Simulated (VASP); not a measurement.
Method: PBE GGA, VASP's PBE PAW potentials (set 64) (plane waves; VASP).

The input files of a VASP run:

**POSCAR**
```
ZnO
1
    3.1645100000     0.0000000000     0.0000000000
   -1.5822550000     2.7405450000     0.0000000000
    0.0000000000     0.0000000000     5.1045640000
Zn O
2 2
Direct
  0.6666670000   0.3333330000   0.5005900000
  0.3333330000   0.6666670000   0.0005900000
  0.6666670000   0.3333330000   0.8797200000
  0.3333330000   0.6666670000   0.3797200000
```

KPOINTS:
```
Automatic
0
Gamma
 10 10 5
```

**INCAR**
```
# general
SYSTEM  = ZnO
PREC    = Accurate
ENCUT   = 400   # plane-wave cut-off (eV)
LREAL   = .False.   # projection in real space or not
LASPH   = .True.   # aspherical one-centre terms

# electronic loop
EDIFF   = 1E-6
NELM    = 100   # most electronic steps
ALGO    = Normal
LMAXMIX = 4   # l cut-off of mixed one-centre charges

# smearing
ISMEAR  = 0
SIGMA   = 0.01

# functional
GGA     = PE   # PBE

# ions
ISIF    = 2   # forces and stress, cell fixed

# output
LWAVE   = .False.
LCHARG  = .False.
```

POTCAR, in this order: Zn O (PBE.64 set). Program: vasp_std.

The run wrote:

### OSZICAR
```
       N       E                     dE             d eps       ncg     rms          rms(c)
DAV:   1     0.257866173568E+03    0.25787E+03   -0.16359E+04  1888   0.206E+03
DAV:   2     0.457196821699E+01   -0.25329E+03   -0.24362E+03  1968   0.400E+02
DAV:   3    -0.203903226409E+02   -0.24962E+02   -0.24813E+02  2184   0.140E+02
DAV:   4    -0.207963503248E+02   -0.40603E+00   -0.40563E+00  2022   0.189E+01
DAV:   5    -0.207992617214E+02   -0.29114E-02   -0.29113E-02  2172   0.153E+00    0.169E+01
DAV:   6    -0.174578664967E+02    0.33414E+01   -0.10699E+01  3110   0.689E+01    0.107E+01
DAV:   7    -0.176363007302E+02   -0.17843E+00   -0.26200E+00  1856   0.183E+01    0.614E+00
DAV:   8    -0.176508016156E+02   -0.14501E-01   -0.65639E-01  2790   0.860E+00    0.168E+00
DAV:   9    -0.175977694953E+02    0.53032E-01   -0.16015E-01  2956   0.755E+00    0.287E-01
DAV:  10    -0.176010782379E+02   -0.33087E-02   -0.46640E-02  1896   0.165E+00    0.163E-01
DAV:  11    -0.176009300721E+02    0.14817E-03   -0.15953E-03  2678   0.734E-01    0.438E-02
DAV:  12    -0.176009866143E+02   -0.56542E-04   -0.25699E-04  2166   0.348E-01    0.279E-02
DAV:  13    -0.176009845380E+02    0.20762E-05   -0.28562E-05  2112   0.134E-01    0.124E-02
DAV:  14    -0.176009843454E+02    0.19265E-06   -0.14366E-05  2034   0.322E-02    0.416E-03
DAV:  15    -0.176009837877E+02    0.55769E-06   -0.17935E-06  1200   0.192E-02
   1 F= -.17600984E+02 E0= -.17600984E+02  d E =-.879055E-54
```

**OUTCAR**
```
------------------------ aborting loop because EDIFF is reached ----------------------------------------
  FORCE on cell =-STRESS in cart. coord.  units (eV):
  Direction    XX          YY          ZZ          XY          YZ          ZX
  --------------------------------------------------------------------------------------
  Total        3.9378209      3.9378179      3.9264030      0.0000000      0.0000000      0.0000000
  in kB      142.5162805    142.5161713    142.1030492      0.0000000      0.0000000      0.0000000
  external PRESSURE =     142.3785003 kB  Pullay stress =       0.0000000 kB
  volume of cell :       44.27
      direct lattice vectors                 reciprocal lattice vectors
     3.164510000  0.000000000  0.000000000     0.316004690  0.182445462  0.000000000
    -1.582255000  2.740545000  0.000000000     0.000000000  0.364890925  0.000000000
     0.000000000  0.000000000  5.104564000     0.000000000  0.000000000  0.195903117
  FREE ENERGIE OF THE ION-ELECTRON SYSTEM (eV)
  ---------------------------------------------------
  free  energy   TOTEN  =       -17.6009837877 eV

  energy  without entropy=      -17.6009837877  energy(sigma->0) =      -17.60098379
```
(Selected blocks of OUTCAR.)

At this cut-off the stress carries a Pulay error, which pulls relaxed volumes low.

The structure comes from a computed database's wurtzite ZnO entry, with the cell scaled; it is compressed here, hence the large positive pressure. How it stands against other phases isn't given here. The cell was not relaxed at this level.
